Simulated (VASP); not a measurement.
Here is the system:

```yaml
crystal:
  lattice:
    - [0.00000, 3.16418, 3.16418]
    - [3.16418, 0.00000, 3.16418]
    - [3.16418, 3.16418, 0.00000]
  atoms:
    - { symbol: Mg, position: [0.25000, 0.25000, 0.25000] }
    - { symbol: Mg, position: [0.75000, 0.75000, 0.75000] }
    - { symbol: Si, position: [0.00000, 0.00000, 0.00000] }
```

Method: r2SCAN meta-GGA, VASP's PBE PAW potentials (set 64) (plane waves; VASP). Run with 480 eV cut-off, 6×6×6 Γ-centred mesh, Gaussian smearing of 0.050 eV, potentials Mg Si.

Stress in GPa, positive for a compressed cell; the cube axes lie along x, y and z, and the ions stay on their sites.

| strain | σxx | σyy | σzz |
|---|---|---|---|
| none | -0.02 | -0.02 | -0.02 |
| εxx = +1.5 %, εyy = +1.5 %, εzz = +1.5 % | -2.44 | -2.44 | -2.44 |
| εxx = +1.0 %, εzz = +1.0 % | -1.49 | -0.47 | -1.49 |
| εyy = +0.5 %, εzz = +0.5 % | -0.26 | -0.77 | -0.77 |
| εyy = -0.5 %, εzz = -0.5 % | 0.23 | 0.76 | 0.76 |

Fit C11 and C12 to these rows, and predict the stress for εxx = -4.0 %, εyy = -4.0 %, εzz = -4.0 %.

Least squares on Δσ_i = −C11 ε_i − C12 (ε_j + ε_k) over all components shown gives C11 = 123 GPa and C12 = 20 GPa, and so σxx, σyy, σzz = 6.53, 6.53, 6.53 GPa. The run gave 9.21, 9.21, 9.21 GPa; the difference holds the non-linear terms and numerical noise.

Left out are shears, moved atoms, failed runs and, from the fit, strains over 2.5 %.

The compound is Mg2Si in the antifluorite structure.
